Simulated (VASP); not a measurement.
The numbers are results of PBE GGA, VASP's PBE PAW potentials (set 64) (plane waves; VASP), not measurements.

A VASP calculation is set up with these files.

**INCAR**
```
# general
SYSTEM = MgB2
PREC   = Accurate
ENCUT  = 520
LREAL  = .FALSE.
LASPH  = .TRUE.
ICHARG = 11

# electronic loop
EDIFF  = 1E-7
NELM   = 100
ALGO   = Normal

# smearing
ISMEAR = 0
SIGMA  = 0.05

# functional
GGA    = PE

# output
LWAVE  = .FALSE.
LCHARG = .FALSE.
LORBIT = 11
```

POSCAR:
```
MgB2
1
    1.5410674568    -2.6692066392    -0.0000000000
    1.5410674568     2.6692066392    -0.0000000000
    0.0000000000    -0.0000000000     3.5031296128
Mg B
1 2
Direct
  0.0000000000   0.0000000000   0.0000000000
  0.3333330000   0.6666670000   0.5000000000
  0.6666670000   0.3333330000   0.5000000000
```

**KPOINTS**
```
k-points along high-symmetry lines
10
Line-mode
Reciprocal
  0.000000   0.000000   0.000000 ! GAMMA
  0.000000   0.500000   0.000000 ! M

  0.000000   0.500000   0.000000 ! M
 -0.333333   0.666667   0.000000 ! K

 -0.333333   0.666667   0.000000 ! K
  0.000000   0.000000   0.000000 ! GAMMA

  0.000000   0.000000   0.000000 ! GAMMA
  0.000000   0.000000   0.500000 ! A

  0.000000   0.000000   0.500000 ! A
  0.000000   0.500000   0.500000 ! L

  0.000000   0.500000   0.500000 ! L
 -0.333333   0.666667   0.500000 ! H

 -0.333333   0.666667   0.500000 ! H
  0.000000   0.000000   0.500000 ! A

  0.000000   0.500000   0.500000 ! L
  0.000000   0.500000   0.000000 ! M

 -0.333333   0.666667   0.500000 ! H
 -0.333333   0.666667   0.000000 ! K
```

POTCAR, in this order: Mg B (PBE.64 set). Program: vasp_std. Read from the step before: CHGCAR.

Output of the run:

File OUTCAR:
```
 ion  position               nearest neighbor table
   1  0.000  0.000  0.000-   2 2.50   3 2.50   2 2.50   3 2.50   3 2.50   3 2.50   2 2.50   2 2.50
                             3 2.50   3 2.50   2 2.50   2 2.50
   2  0.333  0.667  0.500-   3 1.78   3 1.78   3 1.78   1 2.50   1 2.50   1 2.50   1 2.50   1 2.50
                             1 2.50
   3  0.667  0.333  0.500-   2 1.78   2 1.78   2 1.78   1 2.50   1 2.50   1 2.50   1 2.50   1 2.50
                             1 2.50
  LATTYP: Found a hexagonal cell.
 ALAT       =     3.0821344859
 C/A-ratio  =     1.1365920692
 Subroutine PRICEL returns:
 Original cell was already a primitive cell.
 Subroutine GETGRP returns: Found 24 space group operations
The static configuration has the point symmetry D_6h.
The dynamic configuration has the point symmetry D_6h.
 Subroutine INISYM returns: Found 24 space group operations
   k-points           NKPTS =     90   k-points in BZ     NKDIM =     90   number of bands    NBANDS=      8
   number of dos      NEDOS =    301   number of ions     NIONS =      3
   total plane-waves  NPLWV =  16128
   dimension x,y,z NGX =    24 NGY =   24 NGZ =   28
   dimension x,y,z NGXF=    48 NGYF=   48 NGZF=   56
   ions per type =               1   2
   PREC   = accura    normal or accurate (medium, high low for compatibility)
   ISTART =      0    job   : 0-new  1-cont  2-samecut
   ICHARG =     11    charge: 1-file 2-atom 10-const
   ISPIN  =      1    spin polarized calculation?
   LNONCOLLINEAR =      F non collinear calculations
   LSORBIT =      F    spin-orbit coupling
   INIWAV =      1    electr: 0-lowe 1-rand  2-diag
   ENCUT  =  520.0 eV  38.22 Ry    6.18 a.u.   5.73  5.73  6.51*2*pi/ulx,y,z
   NELM   =    100;   NELMIN=  2; NELMDL= -5     # of ELM steps
   EDIFF  = 0.1E-06   stopping-criterion for ELM
   LREAL  =      F    real-space projection
   NLSPLINE    = F    spline interpolate recip. space projectors
   LMAXMIX     =    2 max onsite mixed and CHGCAR
   VOSKOWN=      0    Vosko Wilk Nusair interpolation
   EDIFFG = 0.1E-05   stopping-criterion for IOM
   NSW    =      0    number of steps for IOM
   NBLOCK =      1;   KBLOCK =      1    inner block; outer block
   IBRION =     -1    ionic relax: 0-MD 1-quasi-New 2-CG
   NFREE  =      0    steps in history (QN), initial steepest desc. (CG)
   ISIF   =      2    stress and relaxation
   ISYM   =      2    0-nonsym 1-usesym 2-fastsym
   TEIN   =    0.0    initial temperature
   TEBEG  =    0.0;   TEEND  =   0.0 temperature during run
   SMASS  =  -3.00    Nose mass-parameter (am)
   PSTRESS=    0.0 pullay stress
   NELECT =       8.0000    total number of electrons
   EFERMI =   0.00;   METHOD = LEGACY
   ISMEAR =     0;   SIGMA  =   0.05  broadening in eV -4-tet -1-fermi 0-gaus
   IALGO  =     38    algorithm
   LDIAG  =      T    sub-space diagonalisation (order eigenvalues)
   IMIX   =      4    mixing-type and parameters
     AMIX     =   0.40;   BMIX     =  1.00
     AMIX_MAG =   1.60;   BMIX_MAG =  1.00
     AMIN     =   0.10
   GGA     = PE    functional components
   VOSKOWN =     0    Vosko Wilk Nusair interpolation
   LHFCALC =     F    Hartree Fock is set to
   LHFONE  =     F    Hartree Fock one center treatment
   AEXX    =    0.0000 exact exchange contribution
   IVDW    =     0    specifies the selected vdW correction
   LEPSILON=     F    determine dielectric tensor
   LRPA    =     F    only Hartree local field effects (RPA)
  energy-cutoff  :      520.00
  volume of cell :       28.82
      direct lattice vectors                 reciprocal lattice vectors
     1.541067457 -2.669206639  0.000000000     0.324450431 -0.187321578  0.000000000
     1.541067457  2.669206639  0.000000000     0.324450431  0.187321578  0.000000000
     0.000000000  0.000000000  3.503129613     0.000000000  0.000000000  0.285459035
 k-point     1 :   0.0000 0.0000 0.0000  plane waves:     781
 k-point     2 :   0.0000 0.0556 0.0000  plane waves:     778
 k-point     3 :   0.0000 0.1111 0.0000  plane waves:     782
 k-point     4 :   0.0000 0.1667 0.0000  plane waves:     782
 k-point     5 :   0.0000 0.2222 0.0000  plane waves:     788
...
```

File OSZICAR:
```
       N       E                     dE             d eps       ncg     rms          rms(c)
DAV:   1     0.611943534985E+01    0.61194E+01   -0.38170E+03  1544   0.831E+02
DAV:   2    -0.141853325763E+02   -0.20305E+02   -0.19191E+02  2080   0.101E+02
DAV:   3    -0.144552908173E+02   -0.26996E+00   -0.26645E+00  1792   0.139E+01
DAV:   4    -0.144558334626E+02   -0.54265E-03   -0.54257E-03  2152   0.585E-01
DAV:   5    -0.144558346538E+02   -0.11912E-05   -0.11907E-05  1888   0.183E-02
DAV:   6    -0.144558346626E+02   -0.87484E-08   -0.86164E-08  2184   0.112E-03
   1 F= -.14455835E+02 E0= -.14454806E+02  d E =-.205692E-02
```

OUTCAR:
```
 val. band max:        5.8268075638   @ k =  -0.3333   0.6667   0.1667

 cond. band min:       5.8611715243   @ k =  -0.0370   0.0741   0.5000



 k-point     1 :       0.0000    0.0000    0.0000
  band No.  band energies     occupation
      1      -7.1374      2.00000
      2       2.4172      2.00000
      3       5.6640      2.00000
      4       5.6641      2.00000
      5       7.0648      0.00000
      6      11.6029      0.00000
      7      11.6030      0.00000
      8      13.3959      0.00000

 k-point     2 :       0.0000    0.0556    0.0000
  band No.  band energies     occupation
      1      -7.0838      2.00000
      2       2.4694      2.00000
      3       5.3790      2.00000
      4       5.5308      2.00000
      5       7.1113      0.00000
      6      11.5764      0.00000
      7      11.8450      0.00000
      8      13.5155      0.00000

 k-point     3 :       0.0000    0.1111    0.0000
  band No.  band energies     occupation
      1      -6.9230      2.00000
      2       2.6258      2.00000
      3       4.6298      2.00000
      4       5.1897      2.00000
      5       7.2562      0.00000
      6      11.4208      0.00000
      7      12.5102      0.00000
      8      13.8794      0.00000

 k-point     4 :       0.0000    0.1667    0.0000
  band No.  band energies     occupation
      1      -6.6559      2.00000
      2       2.8847      2.00000
      3       3.6161      2.00000
      4       4.7526      2.00000
      5       7.4988      0.00000
      6      11.1328      0.00000
      7      13.4802      0.00000
      8      13.7165      0.00000

 k-point     5 :       0.0000    0.2222    0.0000
  band No.  band energies     occupation
      1      -6.2839      2.00000
      2       2.4875      2.00000
      3       3.2426      2.00000
      4       4.3066      2.00000
      5       7.8279      0.00000
      6      10.8065      0.00000
      7      12.7119      0.00000
      8      14.6345      0.00000
...
```

The density is held fixed in this step, so its total energy and stress have no physical meaning. The occupations and the listed band edges follow from a Fermi level set by the k-points of the path alone, not by a uniform mesh, and are not physical either. MgB2 is a metal without a gap, and its boron σ bands (bands 3 and 4 at Γ), shown here as full, have holes at Γ. The Fermi level has to come from a self-consistent run on a uniform mesh.

The compound is MgB2 in the AlB2 type structure. It was relaxed first.
